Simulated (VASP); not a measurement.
Method: AM05 GGA, VASP's PBE PAW potentials (set 64) (plane waves; VASP).

The input files of a VASP run:

**INCAR**
```
ALGO = Normal
EDIFF = 1E-6
EDIFFG = -0.02
ENCUT = 520
GGA = AM
IBRION = 2
ISIF = 3
ISMEAR = 0
LASPH = .TRUE.
LCHARG = .FALSE.
LMAXMIX = 4
LREAL = .FALSE.
LWAVE = .FALSE.
NELM = 100
NSW = 60
PREC = Accurate
SIGMA = 0.05
SYSTEM = ZrS2
```

**KPOINTS**
```
Automatic mesh
0
Gamma
6 6 4
0 0 0
```

POSCAR:
```
ZrS2
1
    1.8229126820    -3.1573774049    -0.0000000000
    1.8229126820     3.1573774049     0.0000000000
   -0.0000000000     0.0000000000     6.1726710027
Zr S
1 2
Direct
  0.0000000000   0.0000000000   0.0000000000
  0.3333330000   0.6666670000   0.2333240297
  0.6666670000   0.3333330000   0.7666759703
```

POTCAR, in this order: Zr_sv S (PBE.64 set). Program: vasp_std.

Output

File OUTCAR:
```
 ion  position               nearest neighbor table
   1  0.000  0.000  0.000-   2 2.55   3 2.55   3 2.55   2 2.55   3 2.55   2 2.55
   2  0.333  0.667  0.233-   1 2.55   1 2.55   1 2.55
   3  0.667  0.333  0.767-   1 2.55   1 2.55   1 2.55
  LATTYP: Found a hexagonal cell.
 ALAT       =     3.6458253830
 C/A-ratio  =     1.6930791671
 Subroutine PRICEL returns:
 Original cell was already a primitive cell.
 Subroutine GETGRP returns: Found 12 space group operations
The static configuration has the point symmetry D_3d.
The dynamic configuration has the point symmetry D_3d.
 Subroutine INISYM returns: Found 12 space group operations
 Subroutine IBZKPT returns following result:
 Found     24 irreducible k-points:

 Following reciprocal coordinates:
            Coordinates               Weight
  0.000000  0.000000  0.000000      1.000000
  0.166667  0.000000  0.000000      6.000000
  0.333333  0.000000  0.000000      6.000000
  0.500000  0.000000  0.000000      3.000000
  0.166667  0.166667  0.000000      6.000000
  0.333333  0.166667  0.000000     12.000000
  0.333333  0.333333  0.000000      2.000000
  0.000000  0.000000  0.250000      2.000000
  0.166667  0.000000  0.250000      6.000000
  0.000000  0.166667  0.250000      6.000000
  0.333333  0.000000  0.250000      6.000000
  0.000000  0.333333  0.250000      6.000000
  0.500000  0.000000  0.250000      6.000000
  0.166667  0.166667  0.250000     12.000000
  0.333333  0.166667  0.250000     12.000000
 -0.166667  0.500000  0.250000     12.000000
  0.333333  0.333333  0.250000      4.000000
  0.000000  0.000000  0.500000      1.000000
  0.166667  0.000000  0.500000      6.000000
  0.333333  0.000000  0.500000      6.000000
  0.500000  0.000000  0.500000      3.000000
  0.166667  0.166667  0.500000      6.000000
  0.333333  0.166667  0.500000     12.000000
  0.333333  0.333333  0.500000      2.000000
   k-points           NKPTS =     24   k-points in BZ     NKDIM =     24   number of bands    NBANDS=     16
   number of dos      NEDOS =    301   number of ions     NIONS =      3
   total plane-waves  NPLWV =  37632
   dimension x,y,z NGX =    28 NGY =   28 NGZ =   48
   dimension x,y,z NGXF=    56 NGYF=   56 NGZF=   96
   ions per type =               1   2
   PREC   = accura    normal or accurate (medium, high low for compatibility)
   ISTART =      0    job   : 0-new  1-cont  2-samecut
   ICHARG =      2    charge: 1-file 2-atom 10-const
   ISPIN  =      1    spin polarized calculation?
   LNONCOLLINEAR =      F non collinear calculations
   LSORBIT =      F    spin-orbit coupling
   INIWAV =      1    electr: 0-lowe 1-rand  2-diag
   ENCUT  =  520.0 eV  38.22 Ry    6.18 a.u.   6.78  6.78 11.48*2*pi/ulx,y,z
   NELM   =    100;   NELMIN=  2; NELMDL= -5     # of ELM steps
   EDIFF  = 0.1E-05   stopping-criterion for ELM
   LREAL  =      F    real-space projection
   NLSPLINE    = F    spline interpolate recip. space projectors
   LMAXMIX     =    4 max onsite mixed and CHGCAR
   VOSKOWN=      0    Vosko Wilk Nusair interpolation
   EDIFFG = -.2E-01   stopping-criterion for IOM
   NSW    =     60    number of steps for IOM
   NBLOCK =      1;   KBLOCK =     60    inner block; outer block
   IBRION =      2    ionic relax: 0-MD 1-quasi-New 2-CG
   NFREE  =      1    steps in history (QN), initial steepest desc. (CG)
   ISIF   =      3    stress and relaxation
   ISYM   =      2    0-nonsym 1-usesym 2-fastsym
   TEIN   =    0.0    initial temperature
   TEBEG  =    0.0;   TEEND  =   0.0 temperature during run
   SMASS  =  -3.00    Nose mass-parameter (am)
   PSTRESS=    0.0 pullay stress
   NELECT =      24.0000    total number of electrons
   EFERMI =   0.00;   METHOD = LEGACY
...
```

### OSZICAR
```
...
DAV:   6    -0.218259627057E+02   -0.33905E-04   -0.89995E-05  1256   0.639E-02    0.122E-02
DAV:   7    -0.218259648721E+02   -0.21664E-05   -0.14873E-05  1040   0.222E-02    0.570E-03
DAV:   8    -0.218259660874E+02   -0.12153E-05   -0.25597E-06   816   0.123E-02    0.316E-03
DAV:   9    -0.218259663181E+02   -0.23062E-06   -0.43170E-07   424   0.508E-03
  20 F= -.21825966E+02 E0= -.21825966E+02  d E =-.434263E-03
       N       E                     dE             d eps       ncg     rms          rms(c)
DAV:   1    -0.218274033576E+02   -0.14373E-02   -0.11501E-01   768   0.245E+00    0.309E-01
DAV:   2    -0.218262978408E+02    0.11055E-02   -0.72211E-03   840   0.710E-01    0.147E-01
DAV:   3    -0.218260214895E+02    0.27635E-03   -0.68229E-04  1160   0.178E-01    0.811E-02
DAV:   4    -0.218259806787E+02    0.40811E-04   -0.22130E-04  1144   0.858E-02    0.386E-02
DAV:   5    -0.218259896104E+02   -0.89317E-05   -0.60178E-05  1232   0.454E-02    0.237E-02
DAV:   6    -0.218259960681E+02   -0.64577E-05   -0.99205E-06  1224   0.217E-02    0.413E-03
DAV:   7    -0.218259968216E+02   -0.75346E-06   -0.11701E-06   496   0.695E-03
  21 F= -.21825997E+02 E0= -.21825997E+02  d E =-.464767E-03
       N       E                     dE             d eps       ncg     rms          rms(c)
DAV:   1    -0.218269187656E+02   -0.92270E-03   -0.38542E-02   856   0.159E+00    0.228E-01
DAV:   2    -0.218262533853E+02    0.66538E-03   -0.28552E-03   896   0.466E-01    0.997E-02
DAV:   3    -0.218261009768E+02    0.15241E-03   -0.43174E-04  1112   0.139E-01    0.397E-02
DAV:   4    -0.218260930950E+02    0.78818E-05   -0.80363E-05  1216   0.534E-02    0.256E-02
DAV:   5    -0.218260968157E+02   -0.37207E-05   -0.30913E-05  1280   0.307E-02    0.770E-03
DAV:   6    -0.218260967966E+02    0.19153E-07   -0.29012E-06   776   0.127E-02
  22 F= -.21826097E+02 E0= -.21826097E+02  d E =-.999750E-04
       N       E                     dE             d eps       ncg     rms          rms(c)
DAV:   1    -0.218335170280E+02   -0.74202E-02   -0.34414E-01   856   0.476E+00    0.683E-01
DAV:   2    -0.218275692254E+02    0.59478E-02   -0.25696E-02   896   0.140E+00    0.299E-01
DAV:   3    -0.218261982005E+02    0.13710E-02   -0.37191E-03  1120   0.410E-01    0.119E-01
DAV:   4    -0.218261250760E+02    0.73124E-04   -0.76238E-04  1216   0.165E-01    0.763E-02
DAV:   5    -0.218261787825E+02   -0.53706E-04   -0.25939E-04  1272   0.888E-02    0.222E-02
DAV:   6    -0.218261844148E+02   -0.56324E-05   -0.27167E-05  1048   0.368E-02    0.564E-03
DAV:   7    -0.218261848971E+02   -0.48226E-06   -0.46232E-06  1048   0.128E-02
  23 F= -.21826185E+02 E0= -.21826185E+02  d E =-.188076E-03
       N       E                     dE             d eps       ncg     rms          rms(c)
DAV:   1    -0.218277279510E+02   -0.15435E-02   -0.83110E-02   784   0.218E+00    0.279E-01
DAV:   2    -0.218265836141E+02    0.11443E-02   -0.59726E-03   848   0.623E-01    0.130E-01
DAV:   3    -0.218263400845E+02    0.24353E-03   -0.56202E-04  1064   0.157E-01    0.716E-02
DAV:   4    -0.218262919251E+02    0.48159E-04   -0.23722E-04  1168   0.878E-02    0.307E-02
DAV:   5    -0.218262938524E+02   -0.19273E-05   -0.40425E-05  1208   0.356E-02    0.194E-02
DAV:   6    -0.218262950537E+02   -0.12013E-05   -0.87246E-06  1056   0.218E-02    0.229E-03
DAV:   7    -0.218262951949E+02   -0.14121E-06   -0.15704E-06   552   0.778E-03
  24 F= -.21826295E+02 E0= -.21826295E+02  d E =-.110298E-03
       N       E                     dE             d eps       ncg     rms          rms(c)
DAV:   1    -0.218391536030E+02   -0.12859E-01   -0.74165E-01   776   0.652E+00    0.841E-01
DAV:   2    -0.218291456414E+02    0.10008E-01   -0.53491E-02   864   0.187E+00    0.393E-01
DAV:   3    -0.218269809474E+02    0.21647E-02   -0.46886E-03  1040   0.459E-01    0.220E-01
DAV:   4    -0.218265151368E+02    0.46581E-03   -0.22937E-03  1184   0.271E-01    0.918E-02
DAV:   5    -0.218265463805E+02   -0.31244E-04   -0.30383E-04  1224   0.982E-02    0.570E-02
DAV:   6    -0.218265696891E+02   -0.23309E-04   -0.76960E-05  1064   0.635E-02    0.660E-03
DAV:   7    -0.218265724812E+02   -0.27920E-05   -0.17555E-05  1152   0.238E-02    0.594E-03
DAV:   8    -0.218265745201E+02   -0.20390E-05   -0.17124E-06   768   0.106E-02    0.324E-03
DAV:   9    -0.218265751419E+02   -0.62176E-06   -0.11300E-06   568   0.724E-03
  25 F= -.21826575E+02 E0= -.21826575E+02  d E =-.390245E-03
       N       E                     dE             d eps       ncg     rms          rms(c)
DAV:   1    -0.218759069330E+02   -0.49332E-01   -0.29205E+00   784   0.129E+01    0.170E+00
DAV:   2    -0.218372025737E+02    0.38704E-01   -0.21376E-01   864   0.372E+00    0.794E-01
DAV:   3    -0.218287595680E+02    0.84430E-02   -0.17115E-02  1040   0.885E-01    0.451E-01
DAV:   4    -0.218266495398E+02    0.21100E-02   -0.99140E-03  1168   0.562E-01    0.182E-01
DAV:   5    -0.218267902877E+02   -0.14075E-03   -0.10446E-03  1208   0.182E-01    0.112E-01
DAV:   6    -0.218268987611E+02   -0.10847E-03   -0.30451E-04  1104   0.123E-01    0.129E-02
DAV:   7    -0.218269114795E+02   -0.12718E-04   -0.70860E-05  1136   0.479E-02    0.118E-02
DAV:   8    -0.218269216366E+02   -0.10157E-04   -0.77168E-06   904   0.219E-02    0.677E-03
DAV:   9    -0.218269246519E+02   -0.30153E-05   -0.44816E-06   832   0.125E-02    0.169E-03
DAV:  10    -0.218269249175E+02   -0.26568E-06   -0.36100E-07   584   0.406E-03
  26 F= -.21826925E+02 E0= -.21826925E+02  d E =-.740020E-03
       N       E                     dE             d eps       ncg     rms          rms(c)
DAV:   1    -0.218289331389E+02   -0.20085E-02   -0.14757E-01   768   0.264E+00    0.321E-01
DAV:   2    -0.218275860027E+02    0.13471E-02   -0.89856E-03   856   0.684E-01    0.147E-01
DAV:   3    -0.218273272102E+02    0.25879E-03   -0.59425E-04  1016   0.155E-01    0.934E-02
DAV:   4    -0.218272358843E+02    0.91326E-04   -0.36099E-04  1040   0.109E-01    0.287E-02
DAV:   5    -0.218272332901E+02    0.25942E-05   -0.42933E-05  1168   0.369E-02    0.184E-02
DAV:   6    -0.218272360487E+02   -0.27586E-05   -0.64677E-06   888   0.195E-02    0.489E-03
DAV:   7    -0.218272363837E+02   -0.33501E-06   -0.29504E-06   640   0.997E-03
  27 F= -.21827236E+02 E0= -.21827236E+02  d E =-.311466E-03
       N       E                     dE             d eps       ncg     rms          rms(c)
DAV:   1    -0.218340382672E+02   -0.68022E-02   -0.57544E-01   768   0.521E+00    0.643E-01
DAV:   2    -0.218288074981E+02    0.52308E-02   -0.35276E-02   856   0.136E+00    0.294E-01
DAV:   3    -0.218278024978E+02    0.10050E-02   -0.22636E-03  1016   0.304E-01    0.187E-01
DAV:   4    -0.218274318111E+02    0.37069E-03   -0.14651E-03  1056   0.216E-01    0.559E-02
DAV:   5    -0.218274245871E+02    0.72240E-05   -0.16525E-04  1160   0.723E-02    0.363E-02
DAV:   6    -0.218274395922E+02   -0.15005E-04   -0.26539E-05   896   0.388E-02    0.979E-03
DAV:   7    -0.218274412621E+02   -0.16699E-05   -0.13007E-05   872   0.203E-02    0.472E-03
DAV:   8    -0.218274431831E+02   -0.19210E-05   -0.17427E-06   736   0.101E-02    0.326E-03
DAV:   9    -0.218274436566E+02   -0.47355E-06   -0.92891E-07   520   0.648E-03
  28 F= -.21827444E+02 E0= -.21827444E+02  d E =-.518739E-03
       N       E                     dE             d eps       ncg     rms          rms(c)
DAV:   1    -0.218275376921E+02   -0.94509E-04   -0.77328E-03   768   0.603E-01    0.719E-02
DAV:   2    -0.218274659844E+02    0.71708E-04   -0.46995E-04   856   0.156E-01    0.332E-02
DAV:   3    -0.218274521449E+02    0.13839E-04   -0.31752E-05  1024   0.358E-02    0.210E-02
DAV:   4    -0.218274475416E+02    0.46034E-05   -0.17858E-05  1040   0.240E-02    0.666E-03
DAV:   5    -0.218274476502E+02   -0.10861E-06   -0.19350E-06   624   0.846E-03
  29 F= -.21827448E+02 E0= -.21827448E+02  d E =-.522733E-03
```

File OUTCAR:
```
------------------------ aborting loop because EDIFF is reached ----------------------------------------
  FORCE on cell =-STRESS in cart. coord.  units (eV):
  Direction    XX          YY          ZZ          XY          YZ          ZX
  --------------------------------------------------------------------------------------
  Total        0.0584308      0.0584308      0.0222012      0.0000000      0.0000000      0.0000000
  in kB        1.1298909      1.1298910      0.4293102      0.0000000      0.0000000      0.0000000
  external PRESSURE =       0.8963640 kB  Pullay stress =       0.0000000 kB
  volume of cell :       82.85
      direct lattice vectors                 reciprocal lattice vectors
     1.820170330 -3.152627511  0.000000000     0.274699566 -0.158597867  0.000000000
     1.820170330  3.152627511 -0.000000000     0.274699566  0.158597867 -0.000000000
    -0.000000000  0.000000000  7.219398586     0.000000000  0.000000000  0.138515693
 POSITION                                       TOTAL-FORCE (eV/Angst)
 -----------------------------------------------------------------------------------
      0.00000     -0.00000      0.00000        -0.000000     -0.000000      0.000000
      1.82017      1.05088      1.44376        -0.000000      0.000000     -0.000642
      1.82017     -1.05088      5.77564         0.000000      0.000000      0.000642
 -----------------------------------------------------------------------------------
    total drift:                                0.000000      0.000000      0.000000
  FREE ENERGIE OF THE ION-ELECTRON SYSTEM (eV)
  ---------------------------------------------------
  free  energy   TOTEN  =       -21.8274476502 eV

  energy  without entropy=      -21.8274476502  energy(sigma->0) =      -21.82744765

 reached required accuracy - stopping structural energy minimisation
```
(Selected blocks of OUTCAR.)

CONTCAR:
```
ZrS2
   1.00000000000000
     1.8201703297321230   -3.1526275113180544    0.0000000000000004
     1.8201703297321226    3.1526275113180544   -0.0000000000000004
    -0.0000000000000001    0.0000000000000004    7.2193985859531438
  Zr              S
     1     2
Direct
     0.0000000000000000    0.0000000000000000    0.0000000000000000
     0.3333330000000032    0.6666669999999968    0.1999832652430007
     0.6666669999999968    0.3333330000000032    0.8000167347569994
```

Energy and stress use the plane-wave basis of the starting cell. Without a dispersion term in the relaxation, distances and binding between the weakly bound layers, chains or molecules are unreliable, and so is what depends on them.

The compound is ZrS2 in the 1T layered structure. This run relaxes it. Symmetry was kept, so distortions that lower it aren't found. The start is the result of an earlier pass.
